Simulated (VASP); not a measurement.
VASP runs on BN (wurtzite) share one base input (PBE GGA, plane waves, VASP's PBE PAW potentials (set 64)) and change the settings named in each case.

**INCAR**
```
! general
SYSTEM = BN
PREC   = Accurate
ENCUT  = 520
LREAL  = F   ! projection in real space or not
LASPH  = T   ! aspherical one-centre terms

! electronic loop
EDIFF  = 1E-6
NELM   = 100   ! most electronic steps
ALGO   = Normal   ! blocked Davidson

! smearing
ISMEAR = 0   ! Gaussian
SIGMA  = 0.05   ! width (eV)

! functional
GGA    = PE   ! PBE

! ions
ISIF   = 2   ! forces and stress, cell fixed

! output
LWAVE  = F
LCHARG = F
```

KPOINTS:
```
Automatic mesh
0
Gamma
9 9 5
0 0 0
```

POSCAR:
```
BN
1.0
  1.3005000000  -2.2525320000   0.0000000000
  1.3005000000   2.2525320000   0.0000000000
  0.0000000000   0.0000000000   4.3044000000
B N
2 2
Cartesian
  1.3005000000  -0.7508455017   2.1522000000
  1.3005000000   0.7508455017   0.0000000000
  1.3005000000  -0.7508455017   3.7663500000
  1.3005000000   0.7508455017   1.6141500000
```

POTCAR, in this order: B N (PBE.64 set). Program: vasp_std.

```json
[
 {"change": "base run", "E(σ→0) (eV/atom)": "-8.6889", "pressure (GPa)": "-18.31"},
 {"change": "POTCAR B_s N (PBE.64 set)", "E(σ→0) (eV/atom)": "-8.6807", "pressure (GPa)": "-17.99"},
 {"change": "POTCAR B N_s (PBE.64 set)", "E(σ→0) (eV/atom)": "-8.6881", "pressure (GPa)": "-17.94"},
 {"change": "ENCUT = 800, POTCAR B_h N (PBE.64 set)", "E(σ→0) (eV/atom)": "-8.6958", "pressure (GPa)": "-18.74"},
 {"change": "ENCUT = 800, POTCAR B N_h (PBE.64 set)", "E(σ→0) (eV/atom)": "-8.6924", "pressure (GPa)": "(withheld)"},
 {"change": "ENCUT = 800", "E(σ→0) (eV/atom)": "-8.6932", "pressure (GPa)": "-18.25"}
]
```

### Question
Fill in the missing entries.

### Answer

- ENCUT = 800, POTCAR B N_h (PBE.64 set), pressure (GPa): -20.58

Energies of different potentials or functionals have different zeros. Hard potentials (_h) need a much higher cutoff than the standard ones. No cutoff above 800 eV was run with N_h, so its more negative pressure may largely be Pulay stress from the unconverged basis, not a property of BN.

Left out are runs that ran out of time, are held back, or changed the cell or the kind of run, fixed moments of cells without a moment, rows past the twelfth, gaps on odd meshes, pressures of charged cells and columns that move by less than the noise.

The compound is BN in the wurtzite structure, a metastable high-pressure form. The cell was not relaxed at this level.
